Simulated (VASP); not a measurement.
```yaml
crystal:
  lattice:
    - [0.00000, 3.39694, 3.27833]
    - [3.38823, 0.00000, 3.27833]
    - [3.38823, 3.39694, 0.00000]
  atoms:
    - { symbol: Sr, position: [0.00000, 0.00000, 0.00000] }
    - { symbol: Te, position: [0.49602, 0.50398, 0.50398] }
```

Calculation: PBE GGA, VASP's PBE PAW potentials (set 64) (plane waves; VASP 6.6.1). Settings: 400 eV cut-off, 6×6×6 Γ-centred mesh, Gaussian smearing of 0.050 eV, potentials Sr_sv Te.

What does the run give for the energy per atom (σ→0), largest force?

```json
{
 "energy per atom (σ→0)": "-4.126 eV/atom",
 "largest_force": "0.054 eV/Å"
}
```

Only differences to runs with the same potentials and settings are physical.

The compound is SrTe in the rock salt structure. The cell was not relaxed at this level, atoms are displaced from their ideal sites.
